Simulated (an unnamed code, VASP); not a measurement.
## ZnCdTeSe (an interface model) in VASP and in the unnamed code

POSCAR

```
ZnCdTeSe
1.0
    4.3055731906      0.0000000000      0.0000000000
    0.0000000000      6.0890000000      0.0000000000
    0.0000000000      0.0000000000     17.1576574749
Cd Se Zn Te
4 4 4 4
Direct
    0.0000000000      0.0165418852      0.0000531944
    0.5000000000      0.5220121471      0.1225551624
    0.0000000000      0.0220121471      0.2524448376
    0.5000000000      0.5165418852      0.3749468056
    0.5000000000      0.2682226277     -0.0024301708
    0.0000000000      0.7708603193      0.1267654853
    0.5000000000      0.2708603193      0.2482345147
    0.0000000000      0.7682226277      0.3774301708
    0.0000000000     -0.0178265263      0.4979045655
    0.5000000000      0.4806579253      0.6273460460
    0.0000000000     -0.0193420747      0.7476539540
    0.5000000000      0.4821734737      0.8770954345
    0.5000000000      0.2297685002      0.5025529678
    0.0000000000      0.7297631216      0.6229832638
    0.5000000000      0.2297631216      0.7520167362
    0.0000000000      0.7297685002      0.8724470322
```

The input INCAR.step1:

```
SYSTEM = ZnCdTeSe
ALGO = Normal
EDIFF = 1E-4
ENCUT = 520
GGA = PE
ISMEAR = 0
LASPH = .TRUE.
LCHARG = .FALSE.
LREAL = Auto
LWAVE = .TRUE.
NBANDS = 86
NELM = 100
PREC = Accurate
SIGMA = 0.02
```

The input INCAR.step2:

```
SYSTEM = ZnCdTeSe
ALGO = Normal
EDIFF = 1E-7
ENCUT = 520
ISIF = 2
ISMEAR = 0
ISTART = 1
LASPH = .TRUE.
LCHARG = .FALSE.
LMIXTAU = .TRUE.
LREAL = Auto
LWAVE = .FALSE.
METAGGA = R2SCAN
NBANDS = 86
NELM = 100
PREC = Accurate
SIGMA = 0.02
```

Contents of KPOINTS:

```
k-points
0
G
  6 4 1
  0 0 0
```

Input for the unnamed code:

```yaml
crystal:
  lattice:
    - [4.3055731906, 0.0, 0.0]
    - [0.0, 6.089, 0.0]
    - [0.0, 0.0, 17.1576574749]
  atoms:
    - { symbol: Cd, position: [0.0, 0.0165418852, 5.31944e-05] }
    - { symbol: Se, position: [0.5, 0.2682226277, -0.0024301708] }
    - { symbol: Cd, position: [0.5, 0.5220121471, 0.1225551624] }
    - { symbol: Se, position: [0.0, 0.7708603193, 0.1267654853] }
    - { symbol: Cd, position: [0.0, 0.0220121471, 0.2524448376] }
    - { symbol: Se, position: [0.5, 0.2708603193, 0.2482345147] }
    - { symbol: Cd, position: [0.5, 0.5165418852, 0.3749468056] }
    - { symbol: Se, position: [0.0, 0.7682226277, 0.3774301708] }
    - { symbol: Zn, position: [0.0, -0.0178265263, 0.4979045655] }
    - { symbol: Te, position: [0.5, 0.2297685002, 0.5025529678] }
    - { symbol: Zn, position: [0.5, 0.4806579253, 0.627346046] }
    - { symbol: Te, position: [0.0, 0.7297631216, 0.6229832638] }
    - { symbol: Zn, position: [0.0, -0.0193420747, 0.747653954] }
    - { symbol: Te, position: [0.5, 0.2297631216, 0.7520167362] }
    - { symbol: Zn, position: [0.5, 0.4821734737, 0.8770954345] }
    - { symbol: Te, position: [0.0, 0.7297685002, 0.8724470322] }
scf:
  occupations: { method: gaussian, width: 0.02 }
  n_extra_bands: 6
output:
  eigenvalues: true
  write_density: true
  write_potential: true
  elf: true
  volumetric_format: npy
kpoints:
  mp_grid: { grid: [6, 4, 1] }
hamiltonian:
  xc: r2scan
```

Alike in both runs: task single point; functional r2SCAN; k mesh 6 × 4 × 1; occupations gaussian, width 0.02 eV; no spin polarisation.

|  | VASP | unnamed code |
| --- | --- | --- |
| version | VASP 6.6.1 | unnamed code |
| potentials or method | VASP PAW PBE potentials, release 64 (Cd, Se, Zn, Te) | scalar-relativistic, plane waves, PAW |
| plane-wave cutoff (eV) | 520 | 500 |
| valence electrons in the cell | 144 | 256 |

|  | VASP | unnamed code | unnamed code less VASP |
| --- | --- | --- | --- |
| gap on the k mesh at the Fermi level (eV) | 1.12 | 1.12 | -0.001 |
| least direct gap on the mesh (eV) | 1.12 | 1.12 | -0.001 |

The two sets of potentials don't hold the same shells in valence.

Caveats: spin-orbit coupling is left out, which moves the levels of the heavy elements. r2SCAN opens gaps a little over a GGA but as a rule still falls short of measured ones.

How long it took:

- unnamed code: 35 s of wall time on 4 threads of an AMD EPYC 7R13 (Zen 3), started by `dft run input.yaml --threads 4 --pin off --max-ram 11264MiB --backend cpu --events-out ev --progress --plain --runs-dir out`.

Each time is that of a single run on a host shared with other jobs, which can slow it. A time includes anything else that the run computed. The unnamed code was a development build.
